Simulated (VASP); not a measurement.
Cost and result of VASP (PAW) for the lattice constant a of CsPbCl3 (cubic perovskite). Static lattice. The cost counts the five points of the equation of state, all on the same mesh and cut-off. With PBE it took about 3 core-minutes. The timings are rough (shared machines, no repeats); factors under 2 mean little.

Unless said otherwise, spin-orbit coupling is left out, though it shifts the bands of the heavy elements here.

```csv
level,k-mesh,cut-off (eV),lattice constant a (Å),cost over PBE
LDA,4×4×4,520,5.532,within a factor of 2
PBEsol,4×4×4,520,5.627,within a factor of 2
PBE,4×4×4,520,5.741,reference
SCAN,4×4×4,520,___,about 5 times
r2SCAN,4×4×4,520,___,about 5 times
```

Task: What belongs in the gaps?

Result: 
- SCAN, lattice constant a (Å): 5.655
- r2SCAN, lattice constant a (Å): 5.680

Left out are levels that failed, ran on another kind of processor or have no fit band path; at most nine are shown.

The compound is CsPbCl3 in the cubic perovskite structure, the ideal cubic form; the compound distorts at low or room temperature.
